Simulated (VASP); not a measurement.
Consider the following.

```
MnAs
1.0
    1.80035    -3.11831     0.00000
    1.80035     3.11831     0.00000
    0.00000     0.00000     5.43102
Mn As
2 2
Cartesian
  1.80035  -3.11831   2.71551
  1.80035  -3.11831   0.00000
  1.80035   1.03944   1.35776
  1.80035  -1.03944   4.07327
```
Starting moments (μB, in the order of the record's atoms Mn Mn As As): 2.8 2.8 -0.1 -0.1.

These are PBE GGA with D3 dispersion (Becke-Johnson damping), VASP's PBE PAW potentials (set 64) (plane waves; VASP) values and carry that method's errors. Numerical set-up: 520 eV cut-off, 11×11×7 Γ-centred mesh, tetrahedra with Blöchl corrections, potentials Mn_pv As.

For a metal the tetrahedron method with Blöchl corrections gives inexact stress and forces.

Question: What does the run give for the cell moment, energy per atom (σ→0), pressure, band gap (on the k-mesh) with the smallest direct gap where there is one?

Answer: 
| Item | Result |
|---|---|
| band gap (on the k-mesh) | none (metal, semimetal or under 0.01 eV) |
| cell moment | 5.24 μB |
| energy per atom (σ→0) | -7.474 eV/atom |
| pressure | -1.05 GPa |

Question: Give the moment on each site (PAW-sphere projection).

Answer: 
```json
[
 {"site": "Mn1", "moment (μB)": "2.69"},
 {"site": "Mn2", "moment (μB)": "2.69"},
 {"site": "As3", "moment (μB)": "-0.11"},
 {"site": "As4", "moment (μB)": "-0.11"}
]
```

Total energies compare only between runs with the same potentials, cut-off and functional.

The compound is MnAs in the NiAs type structure. It was relaxed first, which changed the volume by -11 %.
